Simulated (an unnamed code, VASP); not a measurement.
# Cross-check of AlW71 (Al in W(100), 2x2) between VASP and the unnamed code

Wanted: the spread between two codes on one cell, functional and k mesh. Of the first pair: The structure shown is the start of the unnamed-code relaxation below; VASP solves that cell, so the two are compared at the walk's first step.

Program: the unnamed code. Level of theory: plane waves, with VASP 6.6.1 beside it; PBE. Results are calculated unless marked as measured.

## 1. Starting point

The cell holds 72 atoms: 71 W and 1 Al. Cell: a = 6.330 Å, b = 6.330 Å, c = 28.483 Å, α = 90.0°, β = 90.0°, γ = 90.0°. It derives from W, repeated 2×2×18. The structure's axis is c.

## 2. The unnamed code: relaxation, PBE

The unnamed code runs on its PAW soft_1 files.

The two programs are compared at the cell with which this relaxation starts, whose forces are those of its first step.

Contents of input.yaml:

```yaml
crystal:
  lattice:
    - [6.3296, 0.0, 0.0]
    - [0.0, 6.3296, 0.0]
    - [0.0, 0.0, 28.4832]
  atoms:
    - { symbol: W, position: [0.0, 0.0, 0.0277777778] }
    - { symbol: W, position: [0.0, 0.5, 0.0277777778] }
    - { symbol: W, position: [0.5, 0.0, 0.0277777778] }
    - { symbol: W, position: [0.5, 0.5, 0.0277777778] }
    - { symbol: W, position: [0.25, 0.25, 0.0833333333] }
    - { symbol: W, position: [0.25, 0.75, 0.0833333333] }
    - { symbol: W, position: [0.75, 0.25, 0.0833333333] }
    - { symbol: W, position: [0.75, 0.75, 0.0833333333] }
    - { symbol: W, position: [0.0, 0.0, 0.1388888889] }
    - { symbol: W, position: [0.0, 0.5, 0.1388888889] }
    - { symbol: W, position: [0.5, 0.0, 0.1388888889] }
    - { symbol: W, position: [0.5, 0.5, 0.1388888889] }
    - { symbol: W, position: [0.25, 0.25, 0.1944444444] }
    - { symbol: W, position: [0.25, 0.75, 0.1944444444] }
    - { symbol: W, position: [0.75, 0.25, 0.1944444444] }
    - { symbol: W, position: [0.75, 0.75, 0.1944444444] }
    - { symbol: W, position: [0.0, 0.0, 0.25] }
    - { symbol: W, position: [0.0, 0.5, 0.25] }
    - { symbol: W, position: [0.5, 0.0, 0.25] }
    - { symbol: W, position: [0.5, 0.5, 0.25] }
    - { symbol: W, position: [0.25, 0.25, 0.3055555556] }
    - { symbol: W, position: [0.25, 0.75, 0.3055555556] }
    - { symbol: W, position: [0.75, 0.25, 0.3055555556] }
    - { symbol: W, position: [0.75, 0.75, 0.3055555556] }
    - { symbol: W, position: [0.0, 0.0, 0.3611111111] }
    - { symbol: W, position: [0.0, 0.5, 0.3611111111] }
    - { symbol: W, position: [0.5, 0.0, 0.3611111111] }
    - { symbol: W, position: [0.5, 0.5, 0.3611111111] }
    - { symbol: W, position: [0.25, 0.25, 0.4166666667] }
    - { symbol: W, position: [0.25, 0.75, 0.4166666667] }
    - { symbol: W, position: [0.75, 0.25, 0.4166666667] }
    - { symbol: W, position: [0.75, 0.75, 0.4166666667] }
    - { symbol: W, position: [0.0, 0.0, 0.4722222222] }
    - { symbol: W, position: [0.0, 0.5, 0.4722222222] }
    - { symbol: W, position: [0.5, 0.0, 0.4722222222] }
    - { symbol: W, position: [0.5, 0.5, 0.4722222222] }
    - { symbol: Al, position: [0.25, 0.25, 0.5277777778] }
    - { symbol: W, position: [0.25, 0.75, 0.5277777778] }
    - { symbol: W, position: [0.75, 0.25, 0.5277777778] }
    - { symbol: W, position: [0.75, 0.75, 0.5277777778] }
    - { symbol: W, position: [0.0, 0.0, 0.5833333333] }
    - { symbol: W, position: [0.0, 0.5, 0.5833333333] }
    - { symbol: W, position: [0.5, 0.0, 0.5833333333] }
    - { symbol: W, position: [0.5, 0.5, 0.5833333333] }
    - { symbol: W, position: [0.25, 0.25, 0.6388888889] }
    - { symbol: W, position: [0.25, 0.75, 0.6388888889] }
    - { symbol: W, position: [0.75, 0.25, 0.6388888889] }
    - { symbol: W, position: [0.75, 0.75, 0.6388888889] }
    - { symbol: W, position: [0.0, 0.0, 0.6944444444] }
    - { symbol: W, position: [0.0, 0.5, 0.6944444444] }
    - { symbol: W, position: [0.5, 0.0, 0.6944444444] }
    - { symbol: W, position: [0.5, 0.5, 0.6944444444] }
    - { symbol: W, position: [0.25, 0.25, 0.75] }
    - { symbol: W, position: [0.25, 0.75, 0.75] }
    - { symbol: W, position: [0.75, 0.25, 0.75] }
    - { symbol: W, position: [0.75, 0.75, 0.75] }
    - { symbol: W, position: [0.0, 0.0, 0.8055555556] }
    - { symbol: W, position: [0.0, 0.5, 0.8055555556] }
    - { symbol: W, position: [0.5, 0.0, 0.8055555556] }
    - { symbol: W, position: [0.5, 0.5, 0.8055555556] }
    - { symbol: W, position: [0.25, 0.25, 0.8611111111] }
    - { symbol: W, position: [0.25, 0.75, 0.8611111111] }
    - { symbol: W, position: [0.75, 0.25, 0.8611111111] }
    - { symbol: W, position: [0.75, 0.75, 0.8611111111] }
    - { symbol: W, position: [0.0, 0.0, 0.9166666667] }
    - { symbol: W, position: [0.0, 0.5, 0.9166666667] }
    - { symbol: W, position: [0.5, 0.0, 0.9166666667] }
    - { symbol: W, position: [0.5, 0.5, 0.9166666667] }
    - { symbol: W, position: [0.25, 0.25, 0.9722222222] }
    - { symbol: W, position: [0.25, 0.75, 0.9722222222] }
    - { symbol: W, position: [0.75, 0.25, 0.9722222222] }
    - { symbol: W, position: [0.75, 0.75, 0.9722222222] }
kpoints:
  mp_grid: { grid: [4, 4, 1] }
hamiltonian:
  xc: pbe
  pseudopotentials: { kind: paw, paw: { folder: soft_1 } }
scf:
  occupations: { method: fermi_dirac, width: 0.1 }
relax:
  f_tol: 0.03
  max_steps: 40
  constraints:
    - { sites: [0, 1, 2, 3, 4, 5, 6, 7, 8, 9, 10, 11, 12, 13, 14, 15, 16, 17, 18, 19, 52, 53, 54, 55, 56, 57, 58, 59, 60, 61, 62, 63, 64, 65, 66, 67, 68, 69, 70, 71] }
```

The run is started by

```bash
$ dft run input.yaml --threads 4 --pin off --max-ram 15360MiB --backend cpu --events-out ev --progress --plain --runs-dir out
```

Numbers of over 12 decimals in the logs are rounded to 6 here.

Output:

```text
Warning: crystal.symmetry: narrowed to the stabiliser of the relax constraints — unitary ops 16 → 8; lowered at sites 20, 21, 22, 23, 52, 53, 54, 55 (the operations that carried what is held of a site onto what its image site leaves free; the constrained walk keeps no symmetry that its constraints do not admit)
Engine: dft, aarch64-unknown-linux-gnu
Pseudopotentials: kind: paw
Pseudopotential: W, paw, valence charge 14, recommended cutoff 420 eV (normal), soft_1/W.paw
Pseudopotential: Al, paw, valence charge 3, recommended cutoff 420 eV (normal), soft_1/Al.paw
Functional definition: PBE
  parameter kappa = 0.804
  parameter beta = 0.066725
  exchange = pbe_x(kappa = kappa, mu = beta*pi^2/3)
  correlation = pbe_c(beta = beta)
Crystal: 72 atoms, lattice volume = 1141.146 Å³
Basis set: ecut = 420 eV, 22299 PW (Γ), exchange–correlation on 90×90×384 points (8 copies of the dense FFT grid, shifted against one another)
Bands: 599, of which v1, the nominal top of the filled ones, is band 499 counted from 1 (498 counted from 0)
Symmetry: 8 space group operations
k-points: 6 of 16
Non-local potential: W, projectors of the file, l = 0: 3, l = 1: 2, l = 2: 2, l = 3: 1
Non-local potential: Al, projectors of the file, l = 0: 2, l = 1: 2, l = 2: 1
PAW form: soft (Blöchl's): semilocal exchange-correlation on the pseudo side does not see the compensation charge
PAW one-centre angular grid: W, 590 points (default); XC on 64 Gauss nodes
PAW one-centre angular grid: Al, 110 points (default); XC on 64 Gauss nodes
Initial density: superposition of atomic densities (chi_scale 0.1, normalization cell, long waves kept (reshape's long-wave potential 0.81 eV rms))
Initial wavefunctions: pseudopotential atomic-orbital guess
Functional: x = pbe(κ = 0.804, μ = 0.219515), c = pbe(β = 0.066725)
SCF iter   1: F=—  HF=-737964.250282 eV  |F-HF|=—  |Δ(HF+E_count)|=         —  Δρ=6.79e-2  dr2=1.39e3  ethr=3.10e-3  ⟨swp⟩=5.7  Hψ=13409  notcnv=0
preconditioner: auto → Kerker (q_TF=auto, 2.668 Å⁻¹)  [metal: Δε(μ)=0.033 eV  Ē_g=5.313 eV  σ=0.100 eV  W_gap=0.08  n_scr=372 (ndim 8)  ℏωp=22.8 eV  f_vac=0.000  D(μ)=39.81/eV (n_scr^D=322)]
SCF iter   2: F=—  HF=-737949.419632 eV  |F-HF|=—  |Δ(HF+E_count)|=    1.48e1  Δρ=4.24e-2  dr2=7.00e2  ethr=3.10e-3  ⟨swp⟩=2.0  Hψ=4618  notcnv=0  defer=15
SCF iter   3: F=—  HF=-737938.524707 eV  |F-HF|=—  |Δ(HF+E_count)|=    1.09e1  Δρ=7.68e-3  dr2=3.83e1  ethr=3.10e-3  ⟨swp⟩=3.2  Hψ=9749  notcnv=0  defer=10
SCF iter   4: F=—  HF=-737937.932603 eV  |F-HF|=—  |Δ(HF+E_count)|=   5.92e-1  Δρ=2.91e-3  dr2=3.24e-1  ethr=3.10e-3  ⟨swp⟩=1.8  Hψ=4192  notcnv=0  defer=3
SCF iter   5: F=—  HF=-737937.919155 eV  |F-HF|=—  |Δ(HF+E_count)|=   1.34e-2  Δρ=5.47e-4  dr2=1.61e-1  ethr=3.25e-5  ⟨swp⟩=1.0  Hψ=3591  notcnv=0  defer=3
SCF iter   6: F=—  HF=-737937.917022 eV  |F-HF|=—  |Δ(HF+E_count)|=   2.13e-3  Δρ=1.15e-4  dr2=8.61e-4  ethr=1.62e-5  ⟨swp⟩=1.0  Hψ=3591  notcnv=0  defer=3
SCF iter   7: F=—  HF=-737937.917497 eV  |F-HF|=—  |Δ(HF+E_count)|=   4.74e-4  Δρ=2.34e-5  dr2=3.04e-5  ethr=8.63e-8  ⟨swp⟩=2.0  Hψ=4825  notcnv=0  defer=3
SCF iter   8: F=-737937.917490 eV  HF=-737937.917494 eV  |F-HF|=3.06e-6  |Δ(HF+E_count)|=   3.09e-6  Δρ=5.78e-6  dr2=3.23e-6  ethr=2.26e-9  ⟨swp⟩=3.0  Hψ=7922  notcnv=0
SCF 1 converged in 8 iterations: F = -737937.917490 eV  dr2 = 3.23e-6
  greatest PAW one-centre occupation: 0.999 electrons in one spin orbital (limit 2), on the W atom at site 38 (counted from 0), in its partial waves of l = 0
relax step   1: F+E_penalty+E_count = -737937.91749045 eV  Δ(F+E_penalty+E_count) = +0.000e0 eV  max|allowed force component| = 6.676e-1 eV/Å  Δτ_max = 0.0000 Å  (8 SCF iters, dr2 threshold 2.25e-5 eV, accepted)
Initial density: handed on by an earlier stage of this run
Initial wavefunctions: those handed on with the density
iter 1 solved again at ethr=7.40e-5 eV; its pass at ethr=3.10e-3 eV (dr2=7.38e-1 eV) is discarded
SCF iter   1: F=—  HF=-737937.628630 eV  |F-HF|=—  |Δ(HF+E_count)|=         —  Δρ=5.92e-3  dr2=7.24e-1  ethr=7.40e-5  ⟨swp⟩=1.5  Hψ=10753  notcnv=0  defer=2
preconditioner: auto → Kerker (q_TF=auto, 2.668 Å⁻¹)  [metal: Δε(μ)=0.013 eV  Ē_g=5.168 eV  σ=0.100 eV  W_gap=0.03  n_scr=372 (ndim 8)  ℏωp=22.8 eV  f_vac=0.000  D(μ)=34.71/eV (n_scr^D=264)]
SCF iter   2: F=—  HF=-737937.574761 eV  |F-HF|=—  |Δ(HF+E_count)|=   5.39e-2  Δρ=3.45e-3  dr2=2.77e-1  ethr=7.26e-5  ⟨swp⟩=1.2  Hψ=3589  notcnv=0  defer=2
SCF iter   3: F=—  HF=-737937.541925 eV  |F-HF|=—  |Δ(HF+E_count)|=   3.28e-2  Δρ=4.00e-4  dr2=7.88e-3  ethr=2.77e-5  ⟨swp⟩=2.0  Hψ=4862  notcnv=0  defer=2
SCF iter   4: F=—  HF=-737937.541321 eV  |F-HF|=—  |Δ(HF+E_count)|=   6.03e-4  Δρ=8.17e-5  dr2=6.88e-4  ethr=7.91e-7  ⟨swp⟩=2.0  Hψ=4884  notcnv=0  defer=2
SCF iter   5: F=—  HF=-737937.541283 eV  |F-HF|=—  |Δ(HF+E_count)|=   3.78e-5  Δρ=1.85e-5  dr2=5.61e-5  ethr=6.91e-8  ⟨swp⟩=2.0  Hψ=4874  notcnv=0  defer=2
[...]
E_vpaw       = -11542.150526  (= ΣTr[D̂ρ^β])
  E_aug_tail   = 0.010453  (compensation charges beyond the density's cutoff)
  E_ewald      = -114177.167500
  E_smearing   = -1.134210  (= −TS)
  E_closure    = 0.000000  (closes the sum)
  Σ components = -737937.972054   (vs F -737937.972054, Δ=0.00e0)
--- Forces (eV/Å), atoms counted from 1 ---
  atom   1  W      0.01418331     0.01418331    -0.00070637
  atom   2  W      0.01418331    -0.01418331    -0.00070637
  atom   3  W     -0.01418331     0.01418331    -0.00070637
  atom   4  W     -0.01418331    -0.01418331    -0.00070637
  atom   5  W     -0.00000000     0.00000000     0.00507820
  atom   6  W      0.00000000     0.00000000    -0.00924549
  atom   7  W     -0.00000000     0.00000000    -0.00924549
  atom   8  W     -0.00000000     0.00000000     0.04798382
  atom   9  W     -0.00193036    -0.00193036    -0.01647318
  atom  10  W     -0.00193036     0.00193036    -0.01647318
  atom  11  W      0.00193036    -0.00193036    -0.01647318
  atom  12  W      0.00193036     0.00193036    -0.01647318
  atom  13  W     -0.00000000     0.00000000     0.08781513
  atom  14  W      0.00000000     0.00000000    -0.00373058
  atom  15  W     -0.00000000     0.00000000    -0.00373058
  atom  16  W      0.00000000     0.00000000     0.10120939
  atom  17  W     -0.00364011    -0.00364011     0.04192603
  atom  18  W     -0.00364011     0.00364011     0.04192603
  atom  19  W      0.00364011    -0.00364011     0.04192603
  atom  20  W      0.00364011     0.00364011     0.04192603
  atom  21  W     -0.00000000     0.00000000     0.01154832
  atom  22  W      0.00000000     0.00000000     0.00477276
  atom  23  W     -0.00000000     0.00000000     0.00477276
  atom  24  W      0.00000000     0.00000000    -0.00139633
[...]
atom  65  W     -0.00181480    -0.00181480     0.01437770
  atom  66  W     -0.00181480     0.00181480     0.01437770
  atom  67  W      0.00181480    -0.00181480     0.01437770
  atom  68  W      0.00181480     0.00181480     0.01437770
  atom  69  W     -0.00000000     0.00000000     0.00260028
  atom  70  W     -0.00000000     0.00000000     0.00577859
  atom  71  W      0.00000000     0.00000000     0.00577859
  atom  72  W      0.00000000     0.00000000    -0.04074429
  max |Σ_I F_I| component: 3.12e-7 eV/Å
--- Relaxed structure (4 steps of the walk, 3 accepted, 0 SCFs on fresh bases) ---
  F+E_penalty+E_count = -737937.97205430 eV   max|allowed force component| = 1.155e-2 eV/Å
  atoms:
    - { symbol: W, position: [0.0, 0.0, 0.027778] }
    - { symbol: W, position: [0.0, 0.5, 0.027778] }
    - { symbol: W, position: [0.5, 0.0, 0.027778] }
    - { symbol: W, position: [0.5, 0.5, 0.027778] }
    - { symbol: W, position: [0.25, 0.25, 0.083333] }
    - { symbol: W, position: [0.25, 0.75, 0.083333] }
    - { symbol: W, position: [0.75, 0.25, 0.083333] }
    - { symbol: W, position: [0.75, 0.75, 0.083333] }
    - { symbol: W, position: [0.0, 0.0, 0.138889] }
    - { symbol: W, position: [0.0, 0.5, 0.138889] }
    - { symbol: W, position: [0.5, 0.0, 0.138889] }
    - { symbol: W, position: [0.5, 0.5, 0.138889] }
    - { symbol: W, position: [0.25, 0.25, 0.194444] }
    - { symbol: W, position: [0.25, 0.75, 0.194444] }
    - { symbol: W, position: [0.75, 0.25, 0.194444] }
    - { symbol: W, position: [0.75, 0.75, 0.194444] }
    - { symbol: W, position: [0.0, 0.0, 0.250000] }
    - { symbol: W, position: [0.0, 0.5, 0.250000] }
    - { symbol: W, position: [0.5, 0.0, 0.250000] }
    - { symbol: W, position: [0.5, 0.5, 0.250000] }
    - { symbol: W, position: [0.25, 0.25, 0.306161] }
    - { symbol: W, position: [0.25, 0.75, 0.305618] }
    - { symbol: W, position: [0.75, 0.25, 0.305618] }
    - { symbol: W, position: [0.75, 0.75, 0.306002] }
[...]
- { symbol: Al, position: [0.25, 0.25, 0.527885] }
[...]
- { symbol: W, position: [0.0, 0.0, 0.916667] }
    - { symbol: W, position: [0.0, 0.5, 0.916667] }
    - { symbol: W, position: [0.5, 0.0, 0.916667] }
    - { symbol: W, position: [0.5, 0.5, 0.916667] }
    - { symbol: W, position: [0.25, 0.25, 0.972222] }
    - { symbol: W, position: [0.25, 0.75, 0.972222] }
    - { symbol: W, position: [0.75, 0.25, 0.972222] }
    - { symbol: W, position: [0.75, 0.75, 0.972222] }
```

Run time: 14 min. Hardware: 4 threads of Arm Neoverse V1, shared host; peak memory 8.8 GiB.

In the SCF lines HF is the Harris–Foulkes energy and dr2 the Hartree energy of the density residual, in eV; the loop may stop once dr2 is under the threshold and the program's other checks hold. Hψ counts applications of the Hamiltonian.

[end of part 1 of 2]

[Lines on the potential files, build, host, timing and source positions are cut from VASP's logs without a mark.]

[Logs are printed without paths, hosts, clocks, repeated set-up lines and the standing remarks that a program may print on its own settings, such as how far it seeks lower states.]

[Hosts, paths, dates, database ids (printed as entryN), source tags and the programs' standing remarks are cut or masked in the printed files.]

[VASP runs that did not converge can be left out without a line of their own.]
